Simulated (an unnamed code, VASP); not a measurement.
# Ga3Sb3H8 (GaSb wire along [110], 6 atoms a period, H-terminated): VASP beside the unnamed code, part 2 of 2

Aim: how closely do two programs agree when they are given the same cell, functional and k mesh? The cell is taken from a series of runs on this material, whose earlier steps may have relaxed, scaled, displaced or heated it; both programs get it as it stands.

VASP 6.6.1 and the unnamed code.

So far: Set-up; VASP: single point, PBE; the unnamed code: single point, PBE; Side by side.

**5. The unnamed code: single point, r2SCAN**

Level of this step: the unnamed code beside VASP: Kohn-Sham DFT, plane waves, r2SCAN (unnamed code).

With cell and atoms fixed, the geometry can't cause a difference; cores, projectors, grids and the points listed under the comparison can.

The cell is taken from a series of runs on this material, whose earlier steps may have relaxed, scaled, displaced or heated it; both programs get it as it stands.

input.yaml

```yaml
crystal:
  lattice:
    - [13.38, 0.0, 0.0]
    - [0.0, 14.049, 0.0]
    - [0.0, 0.0, 4.4813124116]
  atoms:
    - { symbol: Sb, position: [0.430233116, 0.661595276, 0.0] }
    - { symbol: H, position: [0.529796558, 0.738574761, 0.0] }
    - { symbol: Ga, position: [0.530836011, 0.499995414, 0.0] }
    - { symbol: H, position: [0.303915762, 0.194640611, 0.5] }
    - { symbol: H, position: [0.238302202, 0.382211295, 0.5] }
    - { symbol: H, position: [0.303915762, 0.805350217, 0.5] }
    - { symbol: H, position: [0.238302202, 0.617779533, 0.5] }
    - { symbol: Ga, position: [0.321736731, 0.304535185, 0.5] }
    - { symbol: Ga, position: [0.321736731, 0.695455643, 0.5] }
    - { symbol: Sb, position: [0.644546278, 0.499995414, 0.5] }
    - { symbol: H, position: [0.729246988, 0.40869812, 0.5] }
    - { symbol: H, position: [0.729246988, 0.591292708, 0.5] }
    - { symbol: Sb, position: [0.430233116, 0.338395552, 0.0] }
    - { symbol: H, position: [0.529796558, 0.261416067, 0.0] }
kpoints:
  mp_grid: { grid: [1, 1, 14] }
  band_path: { path: ["Γ", Z], npoints: 90 }
scf:
  occupations: { method: fermi_dirac, width: 0.05 }
hamiltonian:
  xc: r2scan
  pseudopotentials: { kind: paw, paw: { folder: soft_1 } }
```

Run with:

```bash
dft run input.yaml --threads 4 --pin off --max-ram 16384MiB --backend cpu --events-out ev --progress --plain --runs-dir out
```

Numbers of over 12 decimals in the logs are rounded to 6 here.

Output:

```text
[...]
Crystal: 14 atoms, lattice volume = 842.377 Å³
Basis set: ecut = 500 eV, 21395 PW (Γ), exchange–correlation on 400×432×144 points (64 copies of the dense FFT grid, shifted against one another)
Bands: 60, of which v1, the nominal top of the filled ones, is band 46 counted from 1 (45 counted from 0)
Symmetry: 4 space group operations
[...]
k-points: 8 of 14
[...]
--- Band table (eV; the first three rows and the last of 8) ---
  k-point 0: bands = [... 42 lower, -4.0754, -3.7206, -3.0466, -2.9026, -0.8630, 0.0650, 0.1210, 1.0024, ... 10 higher]
  k-point 1: bands = [... 42 lower, -3.9609, -3.7731, -3.1859, -3.0594, -0.6109, 0.2701, 0.3879, 0.9937, ... 10 higher]
  k-point 2: bands = [... 42 lower, -4.0268, -3.9486, -3.4256, -3.3425, -0.0559, 0.5329, 0.9107, 0.9597, ... 10 higher]
  k-point 7: bands = [... 42 lower, -4.4804, -4.3607, -4.2362, -4.2063, 0.1151, 0.4996, 0.6230, 1.2268, ... 10 higher]
[key lines of the parts left out:]
SCF converged after 10 iterations
Free energy (F): -30993.829297 eV
Fermi energy:    -1.879614 eV
```

Wall time 1.8 min (4 threads of Intel Xeon Platinum 8375C at 2.90GHz (Ice Lake), shared host); peak memory 4.6 GiB.

**6. VASP: single point, r2SCAN**

The same cell, functional, mesh and smearing now go to VASP, with its own data sets.

INCAR

```
SYSTEM = Ga3Sb3H8
PREC = Accurate
ENCUT = 440
EDIFF = 1E-06
NELM = 120
ISMEAR = -1
SIGMA = 0.05
LREAL = .FALSE.
ALGO = Normal
METAGGA = R2SCAN
LASPH = .TRUE.
NBANDS = 45
LORBIT = 11
LWAVE = .FALSE.
LCHARG = .FALSE.
ISIF = 2
GGA_COMPAT = .FALSE.
EFERMI = MIDGAP
LMIXTAU = .TRUE.
KPAR = 4
```

POSCAR

```
Ga3Sb3H8
1.0
   13.3800000000      0.0000000000      0.0000000000
    0.0000000000     14.0490000000      0.0000000000
    0.0000000000      0.0000000000      4.4813124116
Sb H Ga
3 8 3
Direct
    0.4302331160      0.6615952760      0.0000000000
    0.6445462780      0.4999954140      0.5000000000
    0.4302331160      0.3383955520      0.0000000000
    0.5297965580      0.7385747610      0.0000000000
    0.3039157620      0.1946406110      0.5000000000
    0.2383022020      0.3822112950      0.5000000000
    0.3039157620      0.8053502170      0.5000000000
    0.2383022020      0.6177795330      0.5000000000
    0.7292469880      0.4086981200      0.5000000000
    0.7292469880      0.5912927080      0.5000000000
    0.5297965580      0.2614160670      0.0000000000
    0.5308360110      0.4999954140      0.0000000000
    0.3217367310      0.3045351850      0.5000000000
    0.3217367310      0.6954556430      0.5000000000
```

KPOINTS

```
Automatic mesh
0
Gamma
1 1 14
0 0 0
```

Potentials, in the order of the species: Sb, H and Ga_d (PBE family, release 64).

Run with:

```bash
mpirun -np 4 vasp_std
```

Output:

```text
[banner, memory and clock lines left out]
running    4 mpi-ranks, on    1 nodes
[...]
|                                                                             |
|               ----> ADVICE to this user running VASP <----                  |
|                                                                             |
|     You enforced a specific xc type in the INCAR file but a different       |
|     [... a line on the potential file left out ...]
|     I HOPE YOU KNOW WHAT YOU ARE DOING!                                     |
|                                                                             |

 LDA part: xc-table for (None), standard interpolation
 POSCAR, INCAR and KPOINTS ok, starting setup
[...]
entering main loop
       N       E                     dE             d eps       ncg     rms          rms(c)
DAV:   1     0.234424176795E+03    0.23442E+03   -0.22262E+04   848   0.966E+02
DAV:   2    -0.110139016172E+03   -0.34456E+03   -0.33494E+03   976   0.227E+02
DAV:   3    -0.144245838361E+03   -0.34107E+02   -0.33922E+02   852   0.796E+01
DAV:   4    -0.145688585203E+03   -0.14427E+01   -0.14409E+01  1032   0.197E+01
[...]
DAV:  33    -0.136800287021E+03    0.17710E-05   -0.11973E-05   676   0.218E-02    0.654E-04
DAV:  34    -0.136800289242E+03   -0.22205E-05   -0.36225E-06   638   0.114E-02    0.623E-04
DAV:  35    -0.136800288512E+03    0.72965E-06   -0.17891E-06   617   0.774E-03
   1 F= -.13680029E+03 E0= -.13680029E+03  d E =-.492091E-09
```

From OUTCAR (step 6):

```text
  Total       -2.1856189     -2.4450421     -2.2226592      0.0000000      0.0000000      0.0000000
  in kB       -4.1569833     -4.6503985     -4.2274328      0.0000000      0.0000000      0.0000000
  external PRESSURE =      -4.3449382 kB  Pullay stress =       0.0000000 kB

 POSITION                                       TOTAL-FORCE (eV/Angst)
 -----------------------------------------------------------------------------------
      5.75652      9.29475      0.00000         0.038793     -0.056769      0.000000
      8.62403      7.02444      2.24066        -0.025090      0.000000      0.000000
      5.75652      4.75412      0.00000         0.038793      0.056769      0.000000
      7.08868     10.37624      0.00000        -0.094796     -0.073107      0.000000
      4.06639      2.73451      2.24066         0.012231      0.185441      0.000000
      3.18848      5.36969      2.24066         0.134383     -0.142540      0.000000
      4.06639     11.31437      2.24066         0.012231     -0.185441      0.000000
      3.18848      8.67918      2.24066         0.134383      0.142540      0.000000
      9.75732      5.74180      2.24066        -0.081328      0.093335      0.000000
      9.75732      8.30707      2.24066        -0.081328     -0.093335      0.000000
      7.08868      3.67263      0.00000        -0.094796      0.073107      0.000000
      7.10259      7.02444      0.00000        -0.022448      0.000000      0.000000
      4.30484      4.27841      2.24066         0.014486      0.001265      0.000000
      4.30484      9.77046      2.24066         0.014486     -0.001265      0.000000
 -----------------------------------------------------------------------------------
    total drift:                                0.015989     -0.000006     -0.000012

  FREE ENERGIE OF THE ION-ELECTRON SYSTEM (eV)
  ---------------------------------------------------
  free  energy   TOTEN  =      -136.8002885122 eV

  energy  without entropy=     -136.8002885117  energy(sigma->0) =     -136.80028851

[... 3 further parts left out ...]
[key lines of the parts left out:]
E-fermi :  -2.5021
```

**7. Comparison**

What differs besides the data sets and the points named for the pairs above, as far as they apply: VASP keeps PBE cores, the unnamed code makes them for the functional; the data sets hold 92 valence electrons in the unnamed code (on its PAW soft_1 files) and 62 in VASP; the cutoff is 500 eV in the unnamed code and 440 eV in VASP. Total energies have different zeros and are not compared.

Both answers:

```csv
quantity,unnamed code,VASP,difference
gap on the k mesh (eV),2.040,2.033,+0.006
```

A gap on the mesh is an upper bound, since the band edges may lie between its points.

**8. What came out**

| Item | Value |
| --- | --- |
| difference in gap on the k mesh (single point, PBE) | 0.0021 eV |
| difference in gap on the k mesh (single point, r2SCAN) | 0.0063 eV |

In words: The difference in gap on the k mesh is 0.0063 eV (single point, r2SCAN), within the 0.08 eV picked in this series as the mark of a large difference. The data sets hold unlike numbers of valence electrons (92 in the unnamed code and 62 in VASP), so part of the differences may come from the potentials. How closely two codes agree says nothing of how well the functional describes the real material.

[Lines on the potential files, build, host, timing and source positions are cut from VASP's logs without a mark.]

[Logs are printed without paths, hosts, clocks, repeated set-up lines and the standing remarks that a program may print on its own settings, such as how far it seeks lower states.]

[Hosts, paths, dates, database ids (printed as entryN), source tags and the programs' standing remarks are cut or masked in the printed files.]

[VASP runs that did not converge can be left out without a line of their own.]
